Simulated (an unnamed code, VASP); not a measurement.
# Cross-check of Cu (Cu(110)-(2x1) missing row) between VASP and the unnamed code, part 2 of 2

Aim: how closely do two programs agree when they are given the same cell, functional and k mesh? Of the first pair: The structure shown is the start of the unnamed-code relaxation below; VASP solves that cell, so the two are compared at the walk's first step.

VASP 6.6.1 and the unnamed code.

So far: The structure; the unnamed code: relaxation, LDA; VASP: single point, LDA, start cell, pair 1.

## 4. Comparison

Known differences besides the potentials themselves: the data sets hold 171 valence electrons in the unnamed code (on its default PAW (the set named soft_2) files) and 99 in VASP; the cutoff is 420 eV in the unnamed code and 520 eV in VASP; VASP's log shows a relativistic correction to its local exchange, the unnamed code's none. Total energies have different zeros and are not compared.

Forces (eV/Å; atoms numbered as in POSCAR):

```tsv
atom	unnamed code x, y, z	VASP x, y, z
Cu1	0.000, 0.000, 0.964	0.000, 0.000, 0.921
Cu2	0.000, 0.000, 0.920	0.000, 0.000, 0.877
Cu3	0.000, 0.010, -0.271	0.000, 0.009, -0.269
Cu4	0.000, -0.010, -0.271	0.000, -0.009, -0.269
Cu5	0.000, 0.000, 0.270	0.000, 0.000, 0.266
Cu6	0.000, 0.000, 0.155	0.000, 0.000, 0.155
Cu7	0.000, -0.272, -0.220	0.000, -0.264, -0.201
Cu8	0.000, 0.272, -0.220	0.000, 0.264, -0.201
Cu9	0.000, 0.000, -1.328	0.000, 0.000, -1.279
```

The forces differ by 16 meV/Å r.m.s., which is 4.3 % of the r.m.s. force of 0.371 eV/Å (both taken over all components). Where the cell holds vacuum, a pressure given here is an average over it and none of the material.

## 5. Other set-ups

Further runs change the set-up of one program: the unnamed code's method, potentials or start, or VASP's data sets, cutoff or form of LDA. The table gives that difference for each run.

```tsv
run	r.m.s. force difference (meV/Å)
as above	16
VASP with the data sets Cu_sv_GW and a cutoff of 610 eV	11
```

## 6. The unnamed code: relaxation, LDA

This run makes the geometry at which the two programs are then compared.

The structure compared here is the end of the unnamed-code relaxation.

This is the run of step 2 again, met here at its other cell.

## 7. VASP: single point, LDA, relaxed atoms in a fixed cell, pair 2

The same cell, functional (in two slightly different forms), mesh and smearing now go to VASP, with its own data sets.

Contents of INCAR:

```
SYSTEM = Cu
PREC = Accurate
ENCUT = 520
EDIFF = 1E-06
NELM = 120
ISMEAR = -1
SIGMA = 0.1
LREAL = .FALSE.
ALGO = Normal
GGA = PW92
NBANDS = 61
LASPH = .TRUE.
LORBIT = 11
LWAVE = .FALSE.
LCHARG = .FALSE.
ISIF = 2
LDIPOL = .TRUE.
IDIPOL = 3
DIPOL = 0.5 0.5 0.483
LVHAR = .TRUE.
GGA_COMPAT = .FALSE.
NELMDL = -8
KPAR = 2
```

Contents of POSCAR:

```
Cu
1.0
    3.6100000000      0.0000000000      0.0000000000
    0.0000000000      5.1053109602      0.0000000000
    0.0000000000      0.0000000000     22.1053109602
Cu
9
Direct
    0.0000000000      0.0000000000      0.3845229780
    0.0000000000      0.5000000000      0.3845229780
    0.5000000000      0.2500000000      0.4422614890
    0.5000000000      0.7500000000      0.4422614890
    0.0000000000      0.0000000000      0.4936729445
    0.0000000000      0.5000000000      0.4995315179
    0.5000000000      0.2479856998      0.5512029644
    0.5000000000      0.7520143002      0.5512029644
    0.0000000000      0.0000000000      0.5978536769
```

Contents of KPOINTS:

```
Automatic mesh
0
Gamma
8 6 1
0 0 0
```

The projector-augmented-wave data sets are Cu (LDA family, release 64).

Launch:

```bash
mpirun -np 2 vasp_std
```

Numbers of over 12 decimals in the logs are rounded to 6 here.

The program printed:

```text
[banner, memory and clock lines left out]
running    2 mpi-ranks, on    1 nodes
[...]
[... a notice as in an earlier step ...]

 LDA part: xc-table for (Slater(with rela. corr.)+PW92), standard interpolation
 POSCAR, INCAR and KPOINTS ok, starting setup
[...]
entering main loop
       N       E                     dE             d eps       ncg     rms          rms(c)
DAV:   1     0.862627897184E+03    0.86263E+03   -0.40516E+04  2440   0.179E+03
DAV:   2     0.414813478048E+02   -0.82115E+03   -0.79257E+03  2440   0.393E+02
DAV:   3    -0.406757776120E+02   -0.82157E+02   -0.76929E+02  2630   0.187E+02
DAV:   4    -0.442919329044E+02   -0.36162E+01   -0.35677E+01  2747   0.509E+01
[...]
DAV:  28    -0.370112976820E+02   -0.61401E-05   -0.81513E-07  1601   0.237E-02    0.508E-04
DAV:  29    -0.370112992072E+02   -0.15252E-05   -0.28766E-07  1599   0.554E-03    0.537E-04
DAV:  30    -0.370113001265E+02   -0.91932E-06   -0.17099E-07  1573   0.606E-03
   1 F= -.37011300E+02 E0= -.36946421E+02  d E =-.129758E+00
```

Parts of OUTCAR (step 7):

```text
  Total       -8.7473861     -9.3705097     -1.6275114      0.0000000      0.0000000      0.0000000
  in kB      -34.4003490    -36.8508718     -6.4004218      0.0000000      0.0000000      0.0000000
  external PRESSURE =     -25.8838809 kB  Pullay stress =       0.0000000 kB

 POSITION                                       TOTAL-FORCE (eV/Angst)
 -----------------------------------------------------------------------------------
      0.00000      0.00000      8.50000         0.000000      0.000000      0.601118
      0.00000      2.55266      8.50000         0.000000      0.000000      0.837919
      1.80500      1.27633      9.77633         0.000000      0.167903     -0.762260
      1.80500      3.82898      9.77633         0.000000     -0.167903     -0.762260
      0.00000      0.00000     10.91279         0.000000      0.000000     -0.007828
      0.00000      2.55266     11.04230         0.000000      0.000000      0.003176
      1.80500      1.26604     12.18451         0.000000      0.006713      0.018276
      1.80500      3.83927     12.18451         0.000000     -0.006713      0.018276
      0.00000      0.00000     13.21574         0.000000      0.000000      0.053583
 -----------------------------------------------------------------------------------
    total drift:                                0.000000      0.000000     -0.000800

  FREE ENERGIE OF THE ION-ELECTRON SYSTEM (eV)
  ---------------------------------------------------
  free  energy   TOTEN  =       -37.0113001265 eV

  energy  without entropy=      -36.8815421561  energy(sigma->0) =      -36.94642114

[... 2 parts as in an earlier step ...]

[... 1 further part left out ...]
[key lines of the parts left out:]
E-fermi :  -1.5404
```

## 8. Side by side

What differs besides the data sets and the points named for the pairs above, as far as they apply: the data sets hold 171 valence electrons in the unnamed code (on its default PAW (the set named soft_2) files) and 99 in VASP. Total energies have different zeros and are not compared.

Compared:

```tsv
quantity	unnamed code	VASP	difference
work function, lower of the two faces (eV)	4.72	4.70	+0.03
work function, higher of the two faces (eV)	4.77	4.75	+0.02
```

Forces (eV/Å; atoms numbered as in POSCAR):

```tsv
atom	unnamed code x, y, z	VASP x, y, z
Cu1	0.000, 0.000, 0.645	0.000, 0.000, 0.601
Cu2	0.000, 0.000, 0.879	0.000, 0.000, 0.838
Cu3	0.000, 0.168, -0.764	0.000, 0.168, -0.762
Cu4	0.000, -0.168, -0.764	0.000, -0.168, -0.762
Cu5	0.000, 0.000, 0.000	0.000, 0.000, -0.008
Cu6	0.000, 0.000, 0.000	0.000, 0.000, 0.003
Cu7	0.000, -0.001, 0.002	0.000, 0.007, 0.018
Cu8	0.000, 0.001, 0.002	0.000, -0.007, 0.018
Cu9	0.000, 0.000, -0.001	0.000, 0.000, 0.054
```

The forces differ by 16 meV/Å r.m.s., which is 5.7 % of the r.m.s. force of 0.291 eV/Å (both taken over all components). Where the cell holds vacuum, a pressure given here is an average over it and none of the material.

## 9. The unnamed code: single point, LDA, pair 3

With cell and atoms fixed, the geometry can't cause a difference; cores, projectors, grids and the points listed under the comparison can.

The cell is taken from a series of runs on this material, whose earlier steps may have relaxed, scaled, displaced or heated it; both programs get it as it stands.

Contents of input.yaml:

```yaml
crystal:
  lattice:
    - [3.61, 0.0, 0.0]
    - [0.0, 5.1053109602, 0.0]
    - [0.0, 0.0, 22.1053109602]
  atoms:
    - { symbol: Cu, position: [0.0, 0.0, 0.384522978] }
    - { symbol: Cu, position: [0.0, 0.5, 0.384522978] }
    - { symbol: Cu, position: [0.5, 0.25, 0.442261489] }
    - { symbol: Cu, position: [0.5, 0.75, 0.442261489] }
    - { symbol: Cu, position: [0.0, 0.0, 0.4936729445] }
    - { symbol: Cu, position: [0.0, 0.5, 0.4995315179] }
    - { symbol: Cu, position: [0.5, 0.2479856998, 0.5512029644] }
    - { symbol: Cu, position: [0.5, 0.7520143002, 0.5512029644] }
    - { symbol: Cu, position: [0.0, 0.0, 0.5978536769] }
kpoints:
  mp_grid: { grid: [16, 12, 1] }
hamiltonian:
  xc: lda
scf:
  occupations: { method: fermi_dirac, width: 0.05 }
  convergence: { dr2_threshold: 1.0e-09 }
  n_extra_bands: 20
efield:
  axis: 3
  dipole_correction: true
  ramp_position: 0.97
  ramp_width: 0.06
output:
  band_densities:
    - { e_range: [-0.1, 0] }
    - { e_range: [-0.5, 0] }
    - { e_range: [-1.0, 0] }
    - { e_range: [0, 0.1] }
    - { e_range: [0, 0.5] }
    - { e_range: [0, 1.0] }
    - { e_range: [-2.0, -1.8] }
    - { e_range: [-1.8, -1.6] }
    - { e_range: [-1.6, -1.4] }
    - { e_range: [-1.4, -1.2] }
    - { e_range: [-1.2, -1.0] }
    - { e_range: [-1.0, -0.8] }
    - { e_range: [-0.8, -0.6] }
    - { e_range: [-0.6, -0.4] }
    - { e_range: [-0.4, -0.2] }
    - { e_range: [-0.2, 0.0] }
    - { e_range: [0.0, 0.2] }
    - { e_range: [0.2, 0.4] }
    - { e_range: [0.4, 0.6] }
    - { e_range: [0.6, 0.8] }
    - { e_range: [0.8, 1.0] }
    - { e_range: [1.0, 1.2] }
    - { e_range: [1.2, 1.4] }
    - { e_range: [1.4, 1.6] }
    - { e_range: [1.6, 1.8] }
    - { e_range: [1.8, 2.0] }
  band_residual_tolerance: 0.0001
  dos: { projected: true, e_range: [-5, 4] }
  write_potential: true
  write_density: true
  volumetric_format: npy
```

Launch:

```bash
dft run input.yaml --threads 4 --pin off --max-ram 6144MiB --backend cpu --events-out ev --progress --plain --runs-dir out
```

The program printed:

```text
[...]
Crystal: 9 atoms, lattice volume = 407.405 Å³
Basis set: ecut = 420 eV, 7957 PW (Γ)
Bands: 106, of which v1, the nominal top of the filled ones, is band 86 counted from 1 (85 counted from 0)
Symmetry: 4 space group operations
[...]
k-points: 63 of 192
[...]
e_range: [1.2, 1.4]                           0.416667             3.4e-5           0
  e_range: [1.4, 1.6]                           0.697917             2.4e-5           0
  e_range: [1.6, 1.8]                           0.645833             2.2e-5           0
  e_range: [1.8, 2]                             0.750000             2.0e-5           0
[key lines of the parts left out:]
SCF converged after 14 iterations
Free energy (F): -58996.036598 eV
Fermi energy:    0.749096 eV
Dipole field:    D = 0.002330 V/Å  (p = 0.005245 e·Å, saw-weighted, corrected)
Work function:   Φ+ = 4.7595 eV   Φ− = 4.8110 eV
```

It took 2.4 min on 4 threads of Arm Neoverse V1, shared host; peak memory 2.9 GiB.

## 10. VASP: single point, LDA, pair 3

The same cell, functional (in two slightly different forms), mesh and smearing now go to VASP, with its own data sets.

INCAR, as its differences from that of step 7:

```diff
@@ -6,3 +6,3 @@
 ISMEAR = -1
-SIGMA = 0.1
+SIGMA = 0.05
 LREAL = .FALSE.
```

POSCAR is that of step 7.

Contents of KPOINTS:

```
Automatic mesh
0
Gamma
16 12 1
0 0 0
```

Launch:

```bash
mpirun -np 2 vasp_std
```

The program printed:

```text
[... set-up lines as in an earlier step ...]
 entering main loop
       N       E                     dE             d eps       ncg     rms          rms(c)
DAV:   1     0.862514517011E+03    0.86251E+03   -0.40477E+04  7686   0.179E+03
DAV:   2     0.412597478868E+02   -0.82125E+03   -0.79295E+03  7686   0.394E+02
DAV:   3    -0.406029281731E+02   -0.81863E+02   -0.76602E+02  8201   0.186E+02
DAV:   4    -0.442387568433E+02   -0.36358E+01   -0.35838E+01  8617   0.512E+01
[...]
DAV:  28    -0.370104348456E+02   -0.59837E-05   -0.11101E-06  5156   0.261E-02    0.477E-04
DAV:  29    -0.370104364285E+02   -0.15828E-05   -0.40232E-07  5022   0.730E-03    0.779E-04
DAV:  30    -0.370104373904E+02   -0.96189E-06   -0.22930E-07  4929   0.797E-03
   1 F= -.37010437E+02 E0= -.36997260E+02  d E =-.263552E-01
```

Parts of OUTCAR (step 10):

```text
  Total       -8.5798719     -9.6436768     -1.6693955      0.0000000      0.0000000      0.0000000
  in kB      -33.7415754    -37.9251404     -6.5651371      0.0000000      0.0000000      0.0000000
  external PRESSURE =     -26.0772843 kB  Pullay stress =       0.0000000 kB

 POSITION                                       TOTAL-FORCE (eV/Angst)
 -----------------------------------------------------------------------------------
      0.00000      0.00000      8.50000         0.000000      0.000000      0.609079
      0.00000      2.55266      8.50000         0.000000      0.000000      0.847706
      1.80500      1.27633      9.77633         0.000000      0.180537     -0.769175
      1.80500      3.82898      9.77633         0.000000     -0.180537     -0.769175
      0.00000      0.00000     10.91279         0.000000      0.000000     -0.001524
      0.00000      2.55266     11.04230         0.000000      0.000000     -0.002061
      1.80500      1.26604     12.18451         0.000000     -0.005172      0.019878
      1.80500      3.83927     12.18451         0.000000      0.005172      0.019878
      0.00000      0.00000     13.21574         0.000000      0.000000      0.045394
 -----------------------------------------------------------------------------------
    total drift:                                0.000000      0.000000     -0.000860

  FREE ENERGIE OF THE ION-ELECTRON SYSTEM (eV)
  ---------------------------------------------------
  free  energy   TOTEN  =       -37.0104373904 eV

  energy  without entropy=      -36.9840821906  energy(sigma->0) =      -36.99725979

[... 1 part as in an earlier step ...]

[... 2 further parts left out ...]
[key lines of the parts left out:]
E-fermi :  -1.5761
```

## 11. Side by side

What differs besides the data sets and the points named for the pairs above, as far as they apply: the data sets hold 171 valence electrons in the unnamed code (on its default PAW (the set named soft_2) files) and 99 in VASP. Total energies have different zeros and are not compared.

The two programs side by side:

```tsv
quantity	unnamed code	VASP	difference
work function, lower of the two faces (eV)	4.76	4.74	+0.02
work function, higher of the two faces (eV)	4.81	4.79	+0.02
```

Where the cell holds vacuum, a pressure given here is an average over it and none of the material.

## 12. Outcome

```
r.m.s. force difference (single point, LDA, start cell, pair 1)                    : 4.3 % of the r.m.s. force
r.m.s. force difference (single point, LDA, relaxed atoms in a fixed cell, pair 2) : 5.7 % of the r.m.s. force
difference in work function, higher of the two faces (single point, LDA, pair 3)   : 0.025 eV
```

**Reading.** The r.m.s. force difference is 5.7 % of the r.m.s. force (single point, LDA, relaxed atoms in a fixed cell, pair 2), beyond the 3 % picked in this series as the mark of a large difference. The data sets hold unlike numbers of valence electrons (171 in the unnamed code and 99 in VASP), so part of the differences may come from the potentials. Single point, LDA, start cell, pair 1, VASP with the data sets Cu_sv_GW and a cutoff of 610 eV: r.m.s. force difference goes from 16 to 11 meV/Å. What causes the difference of the single point, LDA, relaxed atoms in a fixed cell, pair 2 pair stays open here. Pairs 2 and 3 hold one cell, so they aren't independent. Such differences can come from data sets, numerical settings and the points named under the comparisons, not from the functional's error against experiment.

[Lines on the potential files, build, host, timing and source positions are cut from VASP's logs without a mark.]

[Logs are printed without paths, hosts, clocks, repeated set-up lines and the standing remarks that a program may print on its own settings, such as how far it seeks lower states.]

[Hosts, paths, dates, database ids (printed as entryN), source tags and the programs' standing remarks are cut or masked in the printed files.]

[VASP runs that did not converge can be left out without a line of their own.]
